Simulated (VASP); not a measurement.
Method: PBE GGA, VASP's PBE PAW potentials (set 64) (plane waves; VASP).

Input for VASP

### POSCAR
```
Pt
2.7395010
  0.0000000000   0.6988217927   0.7152955958
  0.7097358242   0.0000000000   0.7152955958
  0.7097358242   0.6988217927   0.0000000000
Pt
1
Direct
  0.0000000000   0.0000000000   0.0000000000
```

INCAR:
```
SIGMA=0.1   # width (eV)
ISMEAR=1   # Methfessel-Paxton
GGA=PE   # PBE
LCHARG=.False.
ENCUT=400
EDIFF=1E-6
ISIF=2   # forces and stress, cell fixed
NELM=100   # most electronic steps
LASPH=.True.
LWAVE=.False.
PREC=Accurate
LREAL=.False.   # projection in real space or not
ALGO=Fast
LMAXMIX=6
SYSTEM=Pt
```

**KPOINTS**
```
Automatic mesh
0
Gamma
15 15 15
0 0 0
```

POTCAR, in this order: Pt (PBE.64 set). Program: vasp_std.

**Question.** What will the output report for the number of irreducible k-points (NKPTS), number of bands (NBANDS), largest plane-wave count, number of space-group operations, FFT grid (NGX, NGY, NGZ)?

**Answer.** 
The number of irreducible k-points (NKPTS) is 512 and the number of bands (NBANDS) is 9. The largest plane-wave count is 279. The number of space-group operations is 8 and the FFT grid (NGX, NGY, NGZ) is 18 × 18 × 18.

The compound is fcc Pt with its cell strained to face-centred orthorhombic (Fmmm), which leaves 8 space-group operations. The cell was not relaxed at this level. The run is one of a series of settings (ALGO = Fast against the base run), some of them coarse on purpose.
